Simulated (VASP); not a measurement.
Output of a VASP run:

OUTCAR:
```
 ion  position               nearest neighbor table
   1  0.250  0.250  0.250-   3 2.53   3 2.53   3 2.53   3 2.53
   2  0.750  0.750  0.750-   3 2.53   3 2.53   3 2.53   3 2.53
   3  0.000  0.000  0.000-   1 2.53   2 2.53   2 2.53   2 2.53   2 2.53   1 2.53   1 2.53   1 2.53
  LATTYP: Found a face centered cubic cell.
 ALAT       =     5.8525060540
 Subroutine PRICEL returns:
 Original cell was already a primitive cell.
 Subroutine GETGRP returns: Found 48 space group operations
The static configuration has the point symmetry O_h .
The dynamic configuration has the point symmetry O_h .
 Subroutine INISYM returns: Found 48 space group operations
 Subroutine IBZKPT returns following result:
 Found     29 irreducible k-points:

 Following reciprocal coordinates:
            Coordinates               Weight
  0.000000  0.000000  0.000000      1.000000
  0.125000  0.000000  0.000000      8.000000
  0.250000  0.000000  0.000000      8.000000
  0.375000  0.000000  0.000000      8.000000
  0.500000  0.000000  0.000000      4.000000
  0.125000  0.125000  0.000000      6.000000
  0.250000  0.125000  0.000000     24.000000
  0.375000  0.125000  0.000000     24.000000
  0.500000  0.125000  0.000000     24.000000
 -0.375000  0.125000  0.000000     24.000000
 -0.250000  0.125000  0.000000     24.000000
 -0.125000  0.125000  0.000000     12.000000
  0.250000  0.250000  0.000000      6.000000
  0.375000  0.250000  0.000000     24.000000
  0.500000  0.250000  0.000000     24.000000
 -0.375000  0.250000  0.000000     24.000000
 -0.250000  0.250000  0.000000     12.000000
  0.375000  0.375000  0.000000      6.000000
  0.500000  0.375000  0.000000     24.000000
 -0.375000  0.375000  0.000000     12.000000
  0.500000  0.500000  0.000000      3.000000
  0.375000  0.250000  0.125000     24.000000
  0.500000  0.250000  0.125000     48.000000
 -0.375000  0.250000  0.125000     24.000000
  0.500000  0.375000  0.125000     24.000000
 -0.375000  0.375000  0.125000     48.000000
 -0.250000  0.375000  0.125000     24.000000
 -0.375000  0.500000  0.125000     12.000000
 -0.250000  0.500000  0.250000      6.000000
   k-points           NKPTS =     29   k-points in BZ     NKDIM =     29   number of bands    NBANDS=     10
   number of dos      NEDOS =    301   number of ions     NIONS =      3
   total plane-waves  NPLWV =  32768
   dimension x,y,z NGX =    32 NGY =   32 NGZ =   32
   dimension x,y,z NGXF=    64 NGYF=   64 NGZF=   64
   ions per type =               2   1
   PREC   = accura    normal or accurate (medium, high low for compatibility)
   ISTART =      0    job   : 0-new  1-cont  2-samecut
   ICHARG =      2    charge: 1-file 2-atom 10-const
   ISPIN  =      1    spin polarized calculation?
   LNONCOLLINEAR =      F non collinear calculations
   LSORBIT =      F    spin-orbit coupling
   INIWAV =      1    electr: 0-lowe 1-rand  2-diag
   ENCUT  =  520.0 eV  38.22 Ry    6.18 a.u.   7.69  7.69  7.69*2*pi/ulx,y,z
   NELM   =    100;   NELMIN=  2; NELMDL= -5     # of ELM steps
   EDIFF  = 0.1E-06   stopping-criterion for ELM
   LREAL  =      F    real-space projection
   NLSPLINE    = F    spline interpolate recip. space projectors
   LMAXMIX     =    4 max onsite mixed and CHGCAR
   VOSKOWN=      0    Vosko Wilk Nusair interpolation
   EDIFFG = 0.1E-05   stopping-criterion for IOM
   NSW    =      0    number of steps for IOM
   NBLOCK =      1;   KBLOCK =      1    inner block; outer block
   IBRION =     -1    ionic relax: 0-MD 1-quasi-New 2-CG
   NFREE  =      0    steps in history (QN), initial steepest desc. (CG)
   ISIF   =      2    stress and relaxation
   ISYM   =      2    0-nonsym 1-usesym 2-fastsym
   TEIN   =    0.0    initial temperature
   TEBEG  =    0.0;   TEEND  =   0.0 temperature during run
   SMASS  =  -3.00    Nose mass-parameter (am)
   PSTRESS=    0.0 pullay stress
   NELECT =      12.0000    total number of electrons
   EFERMI =   0.00;   METHOD = LEGACY
   ISMEAR =     0;   SIGMA  =   0.05  broadening in eV -4-tet -1-fermi 0-gaus
...
```

**OSZICAR**
```
       N       E                     dE             d eps       ncg     rms          rms(c)
DAV:   1     0.375776148412E+02    0.37578E+02   -0.57099E+03   580   0.116E+03
DAV:   2    -0.638756390410E+01   -0.43965E+02   -0.42073E+02   714   0.194E+02
DAV:   3    -0.121922617102E+02   -0.58047E+01   -0.57890E+01  1016   0.547E+01
DAV:   4    -0.124069999258E+02   -0.21474E+00   -0.21459E+00   866   0.123E+01
DAV:   5    -0.124098962484E+02   -0.28963E-02   -0.28959E-02   864   0.126E+00    0.285E+00
DAV:   6    -0.122135951925E+02    0.19630E+00   -0.32275E-01   630   0.245E+00    0.176E+00
DAV:   7    -0.121815033627E+02    0.32092E-01   -0.14644E-01   808   0.174E+00    0.717E-01
DAV:   8    -0.121807592591E+02    0.74410E-03   -0.12583E-02   716   0.806E-01    0.192E-01
DAV:   9    -0.121806204612E+02    0.13880E-03   -0.95628E-04   756   0.165E-01    0.106E-01
DAV:  10    -0.121806740068E+02   -0.53546E-04   -0.68495E-05   646   0.657E-02    0.346E-02
DAV:  11    -0.121806737548E+02    0.25196E-06   -0.56798E-06   852   0.220E-02    0.100E-02
DAV:  12    -0.121806739672E+02   -0.21233E-06   -0.14200E-06   654   0.699E-03    0.445E-03
DAV:  13    -0.121806738842E+02    0.82902E-07   -0.42309E-07   690   0.414E-03
   1 F= -.12180674E+02 E0= -.12180674E+02  d E =-.501038E-13
```

**OUTCAR**
```
------------------------ aborting loop because EDIFF is reached ----------------------------------------
  FORCE on cell =-STRESS in cart. coord.  units (eV):
  Direction    XX          YY          ZZ          XY          YZ          ZX
  --------------------------------------------------------------------------------------
  Total       -0.0087139     -0.0087139     -0.0087139     -0.0000000     -0.0000000      0.0000000
  in kB       -0.2785851     -0.2785851     -0.2785851     -0.0000000     -0.0000000      0.0000000
  external PRESSURE =      -0.2785851 kB  Pullay stress =       0.0000000 kB
  volume of cell :       50.11
      direct lattice vectors                 reciprocal lattice vectors
     0.000000000  2.926253027  2.926253027    -0.170866974  0.170866974  0.170866974
     2.926253027  0.000000000  2.926253027     0.170866974 -0.170866974  0.170866974
     2.926253027  2.926253027  0.000000000     0.170866974  0.170866974 -0.170866974
 POSITION                                       TOTAL-FORCE (eV/Angst)
 -----------------------------------------------------------------------------------
      1.46313      1.46313      1.46313        -0.000000     -0.000000      0.000000
      4.38938      4.38938      4.38938         0.000000     -0.000000     -0.000000
      0.00000      0.00000      0.00000        -0.000000      0.000000      0.000000
 -----------------------------------------------------------------------------------
    total drift:                                0.000000     -0.000000      0.000000
  FREE ENERGIE OF THE ION-ELECTRON SYSTEM (eV)
  ---------------------------------------------------
  free  energy   TOTEN  =       -12.1806738842 eV

  energy  without entropy=      -12.1806738842  energy(sigma->0) =      -12.18067388
```
(Selected blocks of OUTCAR.)

**POSCAR**
```
Li2Se
1
    0.0000000000     2.9262530270     2.9262530270
    2.9262530270     0.0000000000     2.9262530270
    2.9262530270     2.9262530270     0.0000000000
Li Se
2 1
Direct
  0.2500000000   0.2500000000   0.2500000000
  0.7500000000   0.7500000000   0.7500000000
  0.0000000000   0.0000000000   0.0000000000
```

**Question.** Write an INCAR and KPOINTS that could have produced this output.

**Answer.** This is not unique; one that fits is the input of the run itself, LDA (Ceperley-Alder, Perdew-Zunger), plane waves, VASP's LDA PAW potentials (set 64).

### INCAR
```
EDIFF=1E-7
SYSTEM=Li2Se
LREAL=.FALSE.   ! projection in real space or not
SIGMA=0.05   ! width (eV)
LCHARG=.FALSE.
LASPH=.TRUE.
ALGO=Normal   ! blocked Davidson
LWAVE=.FALSE.
ISIF=2   ! forces and stress, cell fixed
LMAXMIX=4
NELM=100   ! most electronic steps
ISMEAR=0
PREC=Accurate
ENCUT=520
```

### KPOINTS
```
Automatic
0
G
 8 8 8
0 0 0
```

POTCAR, in this order: Li_sv Se (LDA.64 set). Program: vasp_std.

The compound is Li2Se in the antifluorite structure. It was relaxed first, which changed the volume by -7 %.
